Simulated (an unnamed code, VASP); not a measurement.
# Cross-check of Ca7Al14Si23O74 (glassy 62SiO2-19Al2O3-19CaO (mol %)) between VASP and the unnamed code, part 2 of 2

One calculation is typed for both programs; each brings its own data sets. How far apart do they land? Of the first pair: The structure shown is the start of the unnamed-code relaxation below; VASP solves that cell, so the two are compared at the walk's first step.

VASP 6.6.1 and the unnamed code.

So far. Step 3 (VASP: single point, PBEsol, start cell, pair 1): The run ends at a pressure of 5.38 GPa, with forces up to 3.4 eV/Å.

## (6) VASP: single point, PBEsol, relaxed cell, pair 2

Level of this step: PBEsol; plane waves and PAW (Si, Al, Ca_sv, O) (VASP).

The same cell, functional, mesh and smearing now go to VASP, with its own data sets.

INCAR

```
SYSTEM = Ca7Al14Si23O74
PREC = Accurate
ENCUT = 600
EDIFF = 1E-06
NELM = 120
ISMEAR = 0
SIGMA = 0.05
LREAL = Auto
ALGO = Normal
GGA = PS
NBANDS = 416
LORBIT = 11
LWAVE = .FALSE.
LCHARG = .FALSE.
ISIF = 2
LASPH = .TRUE.
GGA_COMPAT = .FALSE.
EFERMI = MIDGAP
NCORE = 4
```

POSCAR

```
Ca7Al14Si23O74
1.0
   11.5862460000      0.0203830000      0.0379470000
    0.0203830000     11.4043130000     -0.2435120000
    0.0379470000     -0.2435120000     11.6140940000
Si Al Ca O
23 14 7 74
Direct
    0.0394100000      0.3152600000      0.9398800000
    0.6664200000      0.6958200000      0.1557400000
    0.6037000000      0.9665300000      0.6666700000
    0.2925100000      0.2339300000      0.9524700000
    0.3445400000      0.6417800000      0.3834900000
    0.7055600000      0.6213100000      0.5073800000
    0.7700700000      0.6979800000      0.9107700000
    0.1871300000      0.0200700000      0.3274000000
    0.6687900000      0.0816000000      0.0372700000
    0.4477600000      0.3058900000      0.6119100000
    0.5084800000      0.2552500000      0.3481000000
    0.7706400000      0.8272300000      0.3658000000
    0.5660600000      0.5065300000      0.3190800000
    0.5879400000      0.7170500000      0.7219700000
    0.9646000000      0.3845900000      0.2021000000
    0.4651300000      0.4519200000      0.9382400000
    0.1674100000      0.5103500000      0.2509100000
    0.1270000000      0.6878500000      0.0714400000
    0.1115000000      0.7004700000      0.7002700000
    0.4031300000      0.8976700000      0.2968500000
    0.9891900000      0.8741500000      0.8791000000
    0.6075700000      0.0181000000      0.4135600000
    0.8211200000      0.1956400000      0.8667300000
    0.0985100000      0.9175000000      0.5683900000
    0.7225100000      0.4417500000      0.8149800000
    0.0469500000      0.2465000000      0.4376900000
    0.9450800000      0.9839800000      0.4065600000
    0.5172000000      0.8870100000      0.0634900000
    0.3691500000      0.5785300000      0.6460600000
    0.0208600000      0.9077300000      0.1590800000
[... 82 atom lines left out ...]
    0.3693600000      0.1968300000      0.6496400000
    0.2371800000      0.6354700000      0.7100500000
    0.6537900000      0.7386400000      0.8463700000
    0.7391200000      0.9415000000      0.6705100000
    0.5062100000      0.4572100000      0.0719300000
    0.6072000000      0.5355100000      0.4502000000
```

KPOINTS

```
Automatic mesh
0
Gamma
1 1 1
0 0 0
```

PAW data sets: Si, Al, Ca_sv and O (PBE family, release 64).

Command:

```bash
> mpirun -np 16 vasp_gam
```

Log:

```text
[banner, memory and clock lines left out]
running   16 mpi-ranks, on    1 nodes
[...]
[... a notice as in an earlier step ...]

 LDA part: xc-table for (Slater+PW92), standard interpolation
 POSCAR, INCAR and KPOINTS ok, starting setup
[...]
entering main loop
       N       E                     dE             d eps       ncg     rms          rms(c)
DAV:   1     0.706618912963E+04    0.70662E+04   -0.40889E+05   840   0.174E+03
DAV:   2    -0.334086484639E+03   -0.74003E+04   -0.71272E+04  1032   0.424E+02
DAV:   3    -0.102034959692E+04   -0.68626E+03   -0.68123E+03   976   0.141E+02
DAV:   4    -0.104413682385E+04   -0.23787E+02   -0.23689E+02  1048   0.241E+01
[...]
DAV:  17    -0.927822360240E+03   -0.52012E-05   -0.13537E-04  1008   0.232E-02    0.152E-02
DAV:  18    -0.927822360454E+03   -0.21450E-06   -0.22914E-05  1008   0.901E-03    0.900E-03
DAV:  19    -0.927822360720E+03   -0.26581E-06   -0.47488E-06   864   0.754E-03
   1 F= -.92782236E+03 E0= -.92782236E+03  d E =0.000000E+00
```

Hardware: 16 MPI ranks of Intel Xeon Platinum 8488C (Sapphire Rapids), shared host.

From OUTCAR (step 6):

```text
  Total        3.1499152      2.5657963      2.9729166      0.0551851     -0.2143166      0.2575411
  in kB        3.2901283      2.6800084      3.1052510      0.0576416     -0.2238565      0.2690051
  external PRESSURE =       3.0251292 kB  Pullay stress =       0.0000000 kB

 POSITION                                       TOTAL-FORCE (eV/Angst)
 -----------------------------------------------------------------------------------
      0.49871      3.36725     10.84058         0.022825     -0.009999      0.004363
      7.74140      7.91101      1.66463         0.048257     -0.034580      0.003725
      7.03962     10.87257      7.53031        -0.047908      0.012845     -0.045698
      3.43000      2.44184     11.01621        -0.005578      0.019376     -0.037787
[...]
6.74082      4.11186      3.30755         0.012837     -0.036815     -0.009906
      4.57683      3.51350     10.59836         0.028480      0.032242     -0.006570
      0.14734      4.50388      9.72229        -0.018559      0.029302     -0.028520
      2.77007      8.69487      0.14724         0.048681      0.042231      0.008833
      1.15588      8.53202      6.50476        -0.006395      0.047683     -0.059326
      9.67899      6.29877      5.56447         0.055319     -0.041967     -0.008225
      8.66893      7.62692      0.37115         0.005713     -0.015768      0.002389
      4.21709      8.61458      3.45992         0.000473      0.012029     -0.007586
      8.58387      8.93914      2.57300         0.003392      0.010592     -0.001750
[...]
-----------------------------------------------------------------------------------
    total drift:                                0.014014     -0.016882      0.007524

  FREE ENERGIE OF THE ION-ELECTRON SYSTEM (eV)
  ---------------------------------------------------
  free  energy   TOTEN  =      -927.8223607199 eV

  energy  without entropy=     -927.8223607199  energy(sigma->0) =     -927.82236072

[... 1 part as in an earlier step ...]

[... 2 further parts left out ...]
[key lines of the parts left out:]
E-fermi :   4.3114
```

The run ends at a pressure of 0.30 GPa, with forces up to 0.12 eV/Å.

## (7) Differences

What differs besides the data sets and the points named for the pairs above, as far as they apply: the cutoff is 420 eV in the unnamed code and 600 eV in VASP (PREC = Accurate, projectors in real space). Total energies have different zeros and are not compared.

The two programs side by side:

| quantity | unnamed code | VASP | difference |
| --- | --- | --- | --- |
| pressure (GPa) | 0.00 | 0.30 | -0.30 |
| gap on the k mesh (eV) | 3.332 | 3.321 | +0.011 |

Forces on 7 of the 118 atoms, those with the largest forces and the largest differences (eV/Å; atoms numbered as in POSCAR):

| atom | unnamed code x, y, z | VASP x, y, z |
| --- | --- | --- |
| Si16 | 0.001, 0.004, 0.004 | -0.007, -0.068, -0.084 |
| O50 | 0.004, -0.001, 0.001 | 0.102, 0.031, 0.026 |
| O53 | 0.005, 0.001, -0.004 | -0.108, 0.022, -0.008 |
| O65 | 0.005, 0.001, 0.003 | 0.062, -0.053, 0.087 |
| O83 | 0.000, 0.000, 0.004 | 0.025, -0.013, 0.114 |
| O112 | -0.002, 0.001, -0.003 | -0.078, -0.036, -0.060 |
| O117 | 0.000, -0.002, 0.000 | 0.029, -0.009, 0.107 |

The forces differ by 35 meV/Å r.m.s., where the r.m.s. force is 0.004 eV/Å in the unnamed code and 0.035 eV/Å in VASP: the atoms lie near their places of rest in the unnamed code, so a percentage would say little (all taken over all components). A gap on the mesh is an upper bound, since the band edges may lie between its points.

## (8) Results

- r.m.s. force difference (single point, PBEsol, start cell, pair 1): 4.6 % of the r.m.s. force
- r.m.s. force difference (single point, PBEsol, relaxed cell, pair 2): 35 meV/Å

**Reading.** The r.m.s. force difference is 35 meV/Å (single point, PBEsol, relaxed cell, pair 2), beyond the 12 meV/Å picked in this series as the mark of a large difference. What causes the difference of the single point, PBEsol, start cell, pair 1 pair stays open here. What causes the difference of the single point, PBEsol, relaxed cell, pair 2 pair stays open here. Such differences can come from data sets, numerical settings and the points named under the comparisons, not from the functional's error against experiment.

[Lines on the potential files, build, host, timing and source positions are cut from VASP's logs without a mark.]

[Logs are printed without paths, hosts, clocks, repeated set-up lines and the standing remarks that a program may print on its own settings, such as how far it seeks lower states.]

[Hosts, paths, dates, database ids (printed as entryN), source tags and the programs' standing remarks are cut or masked in the printed files.]

[VASP runs that did not converge can be left out without a line of their own.]
